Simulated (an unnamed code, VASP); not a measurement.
# TiNb7C8 (random rock-salt alloy of NbC and TiC): VASP beside the unnamed code

Wanted: the spread between two codes on one cell, functional and k mesh. Of the first pair: The structure shown is the start of the unnamed-code relaxation below; VASP solves that cell, so the two are compared at the walk's first step.

Method: plane waves, with VASP 6.6.1 beside it; PBE, in the unnamed code.

### 1. Set-up

The cell holds 64 atoms: 28 Nb, 32 C and 4 Ti. Its edges and angles: a = 8.905 Å, b = 8.905 Å, c = 8.905 Å, α = 90.0°, β = 90.0°, γ = 90.0°. It derives from NbC (rock-salt), repeated 2×2×2. Rock-salt NbC, 2 x 2 x 2 conventional cells, 4 of 32 Nb sites given to Ti at random (x = 0.125), lattice by Vegard's rule (a = 4.452 A); (so at first; earlier steps may have moved the atoms), displaced by a Gaussian of 0.02 A.

### 2. The unnamed code: relaxation, PBE

The unnamed code runs on its PAW soft_1 files.

The two programs are compared at the cell with which this relaxation starts, whose forces are those of its first step.

input.yaml reads:

```yaml
crystal:
  lattice:
    - [8.9046, 0.0, 0.0]
    - [0.0, 8.9046, 0.0]
    - [0.0, 0.0, 8.9046]
  atoms:
    - { symbol: Nb, position: [0.001976253234537359, 0.9992506192782733, 0.0013399189259486147] }
    - { symbol: C, position: [0.25228671468003444, 0.002815083296744851, 0.999007045293944] }
    - { symbol: Nb, position: [0.9994825456468515, 0.25150549158093194, 0.25089645632072866] }
    - { symbol: C, position: [0.25244663749546864, 0.2511411088024543, 0.2529892390109021] }
    - { symbol: Nb, position: [0.24845286317005635, 0.003578288505949062, 0.24897993333820886] }
    - { symbol: C, position: [0.002648057650416483, 0.0027392603570275073, 0.24678804364020052] }
    - { symbol: Nb, position: [0.24732971032765602, 0.2540657606404551, 0.9980482111714938] }
    - { symbol: C, position: [0.00019043510798054625, 0.25344108533947374, 0.9986395832112196] }
    - { symbol: Nb, position: [0.9990681569559334, 0.9999340302490554, 0.49985730946693746] }
    - { symbol: C, position: [0.2524068309271634, 0.002161997800881482, 0.4977398484079529] }
    - { symbol: Nb, position: [0.9994414890910119, 0.2537708658021942, 0.7514057867138355] }
    - { symbol: C, position: [0.25122113426457976, 0.2520168385149435, 0.7518757491313514] }
    - { symbol: Nb, position: [0.2518735562845027, 0.9971129184251056, 0.7504373028441277] }
    - { symbol: C, position: [0.9995525739874018, 0.00439763490210087, 0.7492076156168013] }
    - { symbol: Nb, position: [0.25130353828307983, 0.2507604189856906, 0.4970982447635605] }
    - { symbol: C, position: [0.9995306101672047, 0.24407559524336603, 0.4999172126070579] }
    - { symbol: Nb, position: [0.0030620928853930395, 0.5002462283118753, 0.9963647947855243] }
    - { symbol: C, position: [0.25131622452178365, 0.4990162661964872, 0.9966877117912599] }
    - { symbol: Nb, position: [0.9952696079978043, 0.752879134451182, 0.249050762203283] }
    - { symbol: C, position: [0.24918650397090022, 0.7492193093384969, 0.2514132759029005] }
    - { symbol: Nb, position: [0.2522665157891959, 0.5018000251779917, 0.24901070789990706] }
    - { symbol: C, position: [0.001858480701057591, 0.5038387864937395, 0.25166919991040776] }
    - { symbol: Nb, position: [0.25087464267980003, 0.7516990923177004, 0.9992163049954361] }
    - { symbol: C, position: [0.001989253222132521, 0.7494669539001456, 0.9992917049175678] }
    - { symbol: Nb, position: [0.004129320296353482, 0.4987164557189761, 0.5000475116482017] }
    - { symbol: C, position: [0.24573655033145383, 0.4990955326366505, 0.49900029522068184] }
    - { symbol: Ti, position: [0.003901885913500855, 0.7531430462565367, 0.7473239805705056] }
    - { symbol: C, position: [0.2486341191859099, 0.75021621538422, 0.7483131647659906] }
    - { symbol: Nb, position: [0.2483259485708016, 0.5004850070683587, 0.7483129639087859] }
    - { symbol: C, position: [0.004588030566655826, 0.5014225164371847, 0.7444804738193112] }
    - { symbol: Nb, position: [0.2500879298210373, 0.750525957055246, 0.5008137139982604] }
    - { symbol: C, position: [0.9963698136943752, 0.7515460080182923, 0.5004043808993875] }
    - { symbol: Nb, position: [0.5031569702909799, 0.9972182198092963, 0.9997050061468433] }
    - { symbol: C, position: [0.750800188345259, 0.9970647559370049, 0.9974526503324573] }
    - { symbol: Nb, position: [0.5009100626081703, 0.24542241270530235, 0.24959940727940813] }
    - { symbol: C, position: [0.7471300172424327, 0.24814734445208275, 0.2500791609147272] }
    - { symbol: Nb, position: [0.7471636367645665, 0.00105642099175333, 0.2490709946257051] }
    - { symbol: C, position: [0.49753695957789484, 0.0029137502238353865, 0.24783471307784283] }
    - { symbol: Nb, position: [0.7515648749307271, 0.24956949328832623, 0.9990920807410698] }
    - { symbol: C, position: [0.4992363678722909, 0.24518220083950765, 0.0015853495260362515] }
    - { symbol: Nb, position: [0.49969734936890575, 0.0013525782900649127, 0.4972436680418681] }
    - { symbol: C, position: [0.7489284779062745, 0.002678542750997206, 0.5002867394407806] }
    - { symbol: Nb, position: [0.4985740762566051, 0.25024488340169815, 0.7497794813270154] }
    - { symbol: C, position: [0.7445752762314274, 0.2514466152360697, 0.7506623414850151] }
    - { symbol: Nb, position: [0.7515865036287495, 0.0006907073138813609, 0.7479829045512086] }
    - { symbol: C, position: [0.5009077822309886, 0.9973181184280724, 0.7515236425297168] }
    - { symbol: Nb, position: [0.7494339763055863, 0.2470244082118439, 0.5007233292814015] }
    - { symbol: C, position: [0.499810990493089, 0.2528320048687979, 0.49833303153648467] }
    - { symbol: Nb, position: [0.5025499090554347, 0.5002611500479879, 0.002749978371264419] }
    - { symbol: C, position: [0.7479930728880793, 0.50166097637749, 0.00036857225690772535] }
    - { symbol: Ti, position: [0.5001439083281312, 0.7480973307852657, 0.2502021078379649] }
    - { symbol: C, position: [0.7503923878689772, 0.7516269590045439, 0.25293171353940475] }
    - { symbol: Nb, position: [0.751925719389258, 0.49919549109092, 0.250955173220372] }
    - { symbol: C, position: [0.5038952869157249, 0.49550695687444013, 0.2480317923300003] }
    - { symbol: Nb, position: [0.751537327760155, 0.74901971456696, 0.0024925388780423227] }
    - { symbol: C, position: [0.49747752253604777, 0.7464302986727793, 0.0021883543731385947] }
    - { symbol: Nb, position: [0.498831880560488, 0.5000574391837413, 0.49943938424196394] }
    - { symbol: C, position: [0.7493486854613067, 0.5003782493142336, 0.5041703340359439] }
    - { symbol: Ti, position: [0.49672632887420476, 0.748776907983852, 0.7508654291581344] }
    - { symbol: C, position: [0.7534267948660597, 0.7498262052071496, 0.7515462588466743] }
    - { symbol: Ti, position: [0.7509702320733992, 0.4988478693620738, 0.7509278721418653] }
    - { symbol: C, position: [0.5006768630328824, 0.5003762134891775, 0.749003684638463] }
    - { symbol: Nb, position: [0.7499685784844387, 0.7578788776339052, 0.49974643119141554] }
    - { symbol: C, position: [0.5002198227678034, 0.7492469719283918, 0.5037630343668421] }
kpoints:
  mp_grid:
    grid: [2, 2, 2]
hamiltonian:
  xc: pbe
  pseudopotentials:
    kind: paw
    xc_functional: pbe
    paw:
      folder: "./paw"
scf:
  occupations:
    method: gaussian
    width: 0.025
relax:
  f_tol: 0.05
  max_steps: 57
  cell: {}
output:
  forces: true
```

Command:

```sh
> python relax_and_compare.py
```

This run, without the script's others, took 7.5 min on 4 threads of Intel Xeon Platinum 8488C (Sapphire Rapids), shared host.

### 3. VASP: single point, PBE, start cell, pair 1

The same cell, functional, mesh and smearing now go to VASP, with its own data sets.

Lines of VASP's logs that name or quote its potential files are left out.

INCAR reads:

```
SYSTEM = TiNb7C8
PREC = Accurate
ENCUT = 520
EDIFF = 1E-06
NELM = 120
ISMEAR = 0
SIGMA = 0.025
LREAL = Auto
ALGO = Normal
GGA = PE
NBANDS = 320
LASPH = .TRUE.
LORBIT = 11
LWAVE = .FALSE.
LCHARG = .FALSE.
ISIF = 2
GGA_COMPAT = .FALSE.
KPAR = 8
```

POSCAR reads:

```
TiNb7C8
1.0
    8.9046000000      0.0000000000      0.0000000000
    0.0000000000      8.9046000000      0.0000000000
    0.0000000000      0.0000000000      8.9046000000
Nb C Ti
28 32 4
Direct
    0.0019765065      0.9992475799      0.0013363879
    0.9994834131      0.2515104553      0.2508927970
    0.2484558543      0.0035824181      0.2489836714
    0.2473328392      0.2540709296      0.9980459538
    0.9990678975      0.9999326191      0.4998540080
    0.9994384925      0.2537677156      0.7514093839
    0.2518698201      0.9971138513      0.7504323608
    0.2513083126      0.2507580352      0.4971026211
    0.0030658311      0.5002470633      0.9963614312
    0.9952721066      0.7528805337      0.2490510523
    0.2522628754      0.5017968241      0.2490061317
    0.2508703367      0.7517013678      0.9992138895
    0.0041326955      0.4987197628      0.5000449206
    0.2483210925      0.5004828965      0.7483098623
    0.2500842261      0.7505222020      0.5008085709
    0.5031556723      0.9972149226      0.9997080161
    0.5009096422      0.2454237136      0.2496013296
    0.7471643869      0.0010556342      0.2490735126
    0.7515666060      0.2495676392      0.9990903578
    0.4996967859      0.0013476181      0.4972486131
    0.4985737709      0.2502414482      0.7497810121
    0.7515890663      0.0006962693      0.7479841879
    0.7494328774      0.2470296251      0.5007187296
    0.5025492442      0.5002582935      0.0027513869
    0.7519259708      0.4991914291      0.2509601779
    0.7515329156      0.7490173618      0.0024930935
    0.4988320643      0.5000561508      0.4994384925
    0.7499719246      0.7578779507      0.4997417065
    0.2522853357      0.0028187678      0.9990117467
    0.2524425578      0.2511398603      0.2529928352
    0.0026503156      0.0027401568      0.2467825618
    0.0001909126      0.2534420412      0.9986411518
    0.2524088673      0.0021674191      0.4977427397
    0.2512184714      0.2520158121      0.7518810502
    0.9995507940      0.0044022191      0.7492082744
    0.9995283337      0.2440760955      0.4999213889
    0.2513195427      0.4990117467      0.9966871055
    0.2491858141      0.7492195045      0.2514093839
    0.0018529749      0.5038407115      0.2516676774
    0.0019877367      0.7494665678      0.9992925005
    0.2457381578      0.4990903578      0.4990005166
    0.2486355367      0.7502189879      0.7483098623
    0.0045931316      0.5014262291      0.7444803809
    0.9963726613      0.7515441457      0.5004042854
    0.7508029558      0.9970689307      0.9974507558
    0.7471306965      0.2481526402      0.2500842261
    0.4975405970      0.0029086090      0.2478381960
    0.4992363498      0.2451766503      0.0015834512
    0.7489275206      0.0026840060      0.5002919839
    0.7445702221      0.2514430744      0.7506569638
    0.5009096422      0.9973159940      0.7515216854
    0.4998090874      0.2528356131      0.4983379377
    0.7479954181      0.5016620623      0.0003705950
    0.7503874402      0.7516227568      0.2529366844
    0.5038968623      0.4955079397      0.2480291086
    0.4974732161      0.7464344272      0.0021898794
    0.7493430362      0.5003818251      0.5041663859
    0.7534308110      0.7498259327      0.7515441457
    0.5006738090      0.5003705950      0.7490061317
    0.5002246030      0.7492419648      0.5037621005
    0.0038968623      0.7531388271      0.7473216091
    0.5001459920      0.7480964895      0.2502077578
    0.4967207960      0.7487815286      0.7508703367
    0.7509714080      0.4988432945      0.7509264874
```

KPOINTS reads:

```
Automatic mesh
0
Gamma
2 2 2
0 0 0
```

Potentials, in the order of the species: Nb_sv, C and Ti_sv (PBE family, release 64).

Command:

```sh
> mpirun -np 8 vasp_std
```

Output:

```text
[banner, memory and clock lines left out]
running    8 mpi-ranks, on    1 nodes
[...]
|                                                                             |
|           W    W    AA    RRRRR   N    N  II  N    N   GGGG   !!!           |
|           W    W   A  A   R    R  NN   N  II  NN   N  G    G  !!!           |
|           W    W  A    A  R    R  N N  N  II  N N  N  G       !!!           |
|           W WW W  AAAAAA  RRRRR   N  N N  II  N  N N  G  GGG   !            |
|           WW  WW  A    A  R   R   N   NN  II  N   NN  G    G                |
|           W    W  A    A  R    R  N    N  II  N    N   GGGG   !!!           |
|                                                                             |
|     For optimal performance we recommend to set                             |
|       NCORE = 2 up to number-of-cores-per-socket                            |
|     NCORE specifies how many cores store one orbital (NPAR=cpu/NCORE).      |
|     This setting can greatly improve the performance of VASP for DFT.       |
|     The default, NCORE=1 might be grossly inefficient on modern             |
|     multi-core architectures or massively parallel machines. Do your        |
|     Unfortunately you need to use the default for GW and RPA                |
|     calculations (for HF NCORE is supported but not extensively tested      |
|     yet).                                                                   |
|                                                                             |

 LDA part: xc-table for (Slater+PW92), standard interpolation
 POSCAR, INCAR and KPOINTS ok, starting setup
[...]
entering main loop
       N       E                     dE             d eps       ncg     rms          rms(c)
DAV:   1     0.766259836119E+04    0.76626E+04   -0.27922E+05  5120   0.183E+03
DAV:   2     0.226515216703E+03   -0.74361E+04   -0.71822E+04  5672   0.744E+02
DAV:   3    -0.689131449001E+03   -0.91565E+03   -0.88655E+03  7696   0.204E+02
DAV:   4    -0.771810132224E+03   -0.82679E+02   -0.81173E+02  7896   0.602E+01
[...]
DAV:  21    -0.648203613841E+03   -0.32575E-05   -0.48441E-06  5200   0.772E-03    0.426E-03
DAV:  22    -0.648203615185E+03   -0.13436E-05   -0.15536E-06  3648   0.496E-03    0.246E-03
DAV:  23    -0.648203615454E+03   -0.26954E-06   -0.76158E-07  3544   0.335E-03
   1 F= -.64820362E+03 E0= -.64819365E+03  d E =-.199299E-01
```

From OUTCAR (step 3):

```text
  Total       17.1196669     17.5775938     15.6060455      0.6584637     -0.6126617      0.1309178
  in kB       38.8474617     39.8865763     35.4127949      1.4941672     -1.3902344      0.2970749
  external PRESSURE =      38.0489443 kB  Pullay stress =       0.0000000 kB

 POSITION                                       TOTAL-FORCE (eV/Angst)
 -----------------------------------------------------------------------------------
      0.01760      8.89790      0.01190        -0.286995      0.505969     -0.244134
      8.90000      2.23960      2.23410         0.175339     -0.111818     -0.418050
      2.21240      0.03190      2.21710         0.287066     -0.117841     -0.010578
      2.20240      2.26240      8.88720        -0.313589     -0.366923      0.722147
      8.89630      8.90400      4.45100        -0.146501      0.127768     -0.298091
      8.89960      2.25970      6.69100        -0.047723     -0.334698     -0.113880
      2.24280      8.87890      6.68230        -0.318952      0.007731     -0.096395
      2.23780      2.23290      4.42650        -0.074526      0.173554      0.093315
      0.02730      4.45450      8.87220        -0.513649      0.009259      0.183210
      8.86250      6.70410      2.21770         0.539992     -0.105677      0.164001
      2.24630      4.46830      2.21730        -0.267346     -0.507730      0.004873
      2.23390      6.69360      8.89760        -0.040199     -0.392992     -0.155764
      0.03680      4.44090      4.45270        -0.481802      0.113896      0.149214
      2.21120      4.45660      6.66340         0.277986      0.553870      0.086670
[...]
-----------------------------------------------------------------------------------
    total drift:                               -0.017473     -0.031420      0.008526

  FREE ENERGIE OF THE ION-ELECTRON SYSTEM (eV)
  ---------------------------------------------------
  free  energy   TOTEN  =      -648.2036154542 eV

  energy  without entropy=     -648.1836855508  energy(sigma->0) =     -648.19365050

[... 1 further part left out ...]
```

The k-mesh is coarse for a metal.

The run ends at a pressure of 3.80 GPa, with forces up to 1.2 eV/Å.

### 4. Side by side

Known differences besides the potentials themselves: the unnamed code takes its cutoff from its data sets, VASP runs at 520 eV. Total energies have different zeros and are not compared.

Forces on 9 of the 64 atoms, those with the largest forces and the largest differences (eV/Å; atoms numbered as in POSCAR):

| atom | unnamed code x, y, z | VASP x, y, z |
| --- | --- | --- |
| Nb4 | -0.311, -0.367, 0.723 | -0.314, -0.367, 0.722 |
| C35 | 0.242, -0.754, 0.093 | 0.244, -0.738, 0.091 |
| C36 | -0.015, 0.870, 0.154 | -0.010, 0.857, 0.153 |
| C40 | -0.099, 0.188, -0.457 | -0.106, 0.190, -0.436 |
| C43 | -0.932, 0.455, 0.565 | -0.920, 0.436, 0.560 |
| C47 | 0.082, -1.095, 0.078 | 0.083, -1.077, 0.079 |
| C54 | -0.665, -0.394, -0.307 | -0.645, -0.389, -0.305 |
| C55 | -0.168, 0.894, 0.285 | -0.171, 0.875, 0.288 |
| C59 | 0.333, 0.325, 0.190 | 0.319, 0.308, 0.189 |

The forces differ by 6.1 meV/Å r.m.s., which is 2.0 % of the r.m.s. force of 0.308 eV/Å (both taken over all components).

### 5. The unnamed code: relaxation, PBE

This run makes the geometry at which the two programs are then compared. The cell compared in this pair holds 715.22 Å³, against 706.06 Å³ for the pair before.

The structure compared here is the end of the unnamed-code relaxation.

This is the run of step 2 again, met here at its other cell.

[end of part 1 of 2]

[Lines on the potential files, build, host, timing and source positions are cut from VASP's logs without a mark.]

[Logs are printed without paths, hosts, clocks, repeated set-up lines and the standing remarks that a program may print on its own settings, such as how far it seeks lower states.]

[Hosts, paths, dates, database ids (printed as entryN), source tags and the programs' standing remarks are cut or masked in the printed files.]

[VASP runs that did not converge can be left out without a line of their own.]
